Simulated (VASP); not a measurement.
Given:

```xyz
4
Lattice="1.2627 -2.1870 0.0000 1.2627 2.1870 0.0000 0.0000 0.0000 4.1782" Properties=species:S:1:pos:R:3 pbc="T T T"
B      1.2627    -0.7290     2.0904
B      1.2627     0.7290     0.0013
N      1.2627    -0.7290     3.6547
N      1.2627     0.7290     1.5656
```

Computed with LDA (Ceperley-Alder, Perdew-Zunger), VASP's LDA PAW potentials (set 64) (plane waves; VASP 6.6.1). Numerical set-up: 600 eV cut-off, 18×18×8 Γ-centred mesh, Gaussian smearing of 0.050 eV, potentials B N.

Each row applies one change to this cell, which was relaxed at other settings and keeps the small stress of the first row; at a fixed cut-off the stress holds a Pulay part, so it need not integrate to ΔE exactly. Stress is in GPa, positive when the cell is compressed; gaps are those on the k-mesh, and 0.00 means metallic.

```
change                                                   ΔE (meV/atom)    σxx    σyy     σzz  largest shear component, with its sign (GPa)  gap (eV)
-------------------------------------------------------  -------------  -----  -----  ------  --------------------------------------------  --------
none                                                               0.0  -0.31  -0.31   -0.22                                          0.00      4.91
uniaxial strain of +0.5 % along z                                  0.4  -0.61  -0.61   -5.58                                          0.00      4.90
uniaxial strain of -0.5 % along z with the ions relaxed            0.5   0.03   0.03    5.34                                          0.00      4.92
uniaxial strain of +1.0 % along z                                  1.8  -0.91  -0.91  -10.76                                          0.00      4.89
uniaxial strain of -1.0 % along z with the ions relaxed            2.1   0.38   0.38   11.09                                          0.00      4.94
uniaxial strain of +1.5 % along z                                  4.2  -1.20  -1.20  -15.74                                          0.00      4.88
uniaxial strain of -1.5 % along z with the ions relaxed            4.7   0.75   0.75   17.01                                          0.00      4.96
uniaxial strain of +2.0 % along z with the ions relaxed            7.3  -1.47  -1.47  -20.52                                          0.00      4.88
uniaxial strain of -2.0 % along z with the ions relaxed            8.4   1.14   1.14   23.13                                          0.00      4.99
uniaxial strain of +2.5 % along z with the ions relaxed           11.4  -1.73  -1.73  -25.10                                          0.00      4.88
uniaxial strain of -2.5 % along z with the ions relaxed           13.2   1.55   1.55   29.43                                          0.00      5.01
uniaxial strain of +3.0 % along z with the ions relaxed           16.2  -1.97  -1.97  -29.48                                          0.00      4.89
uniaxial strain of -3.0 % along z with the ions relaxed           19.2   1.99   1.99   35.91                                          0.00      5.04
```

Failed runs are left out, and for metals the shear rows, which the mesh's noise covers.

The compound is BN in the wurtzite structure, a metastable high-pressure form.
